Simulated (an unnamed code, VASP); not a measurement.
# Two plane-wave programs on B4Ru

```
B Ru
1.0
    -2.19735    2.19735    2.19735
     2.19735   -2.19735    2.19735
     2.19735    2.19735   -2.19735
B Ru
4 1
Direct
  0.50000 0.50000 0.50000
  0.50000 0.00000 0.00000
  0.00000 0.00000 0.50000
  0.00000 0.50000 0.00000
  0.00000 0.00000 0.00000
```

Change from the starting cell: species swapped into the Hg4Pt type (Im-3m, No. 229).

Alike in both runs: task relaxation of cell and atoms; functional PBE; k mesh 6 × 6 × 6; occupations gaussian, width 0.1 eV; no spin polarisation.

```csv
,VASP,unnamed code
version,VASP 6.6.1,unnamed code
potentials or method,"VASP PAW PBE potentials, release 64 (B, Ru_pv)","scalar-relativistic, plane waves, PAW"
plane-wave cutoff (eV),600,420
valence electrons in the cell,26,28
```

VASP gave:

* gap on the k mesh at the Fermi level, each at its own relaxed structure (eV): none
* relaxed volume (Å³/atom): 10.57
* relaxed cell length with the largest relative difference (Å): 4.095
* energy change over the relaxation (meV/atom): -379

Question: Which values does the unnamed code return?

Answer: gap on the k mesh at the Fermi level, each at its own relaxed structure (eV): none; relaxed volume (Å³/atom): 10.55; relaxed cell length with the largest relative difference (Å): 4.092; energy change over the relaxation (meV/atom): -378.

A gap of «none» marks a metal or a gap that the smearing closes. The two sets of potentials don't hold the same shells in valence.

Caveats: the volume moved by over 15 % (VASP).

Run times:

|  | VASP | unnamed code |
| --- | --- | --- |
| wall time | not given | 19 s |
| run on | 1 core | 1 thread |
| processor | Intel Xeon 6975P-C | Intel Xeon at 2.5 GHz (Skylake/Cascade Lake) |
| launch command | `mpirun -np 1 vasp_std > vasp.out` | `dft run input.yaml --threads 1 --pin off --max-ram 2560MiB --backend cpu --events-out ev --progress --plain --runs-dir out` |

Each run was timed once on a host shared with other jobs, which can slow it. The unnamed code's time covers its whole relaxation, of 7 steps. The unnamed code was a development build.
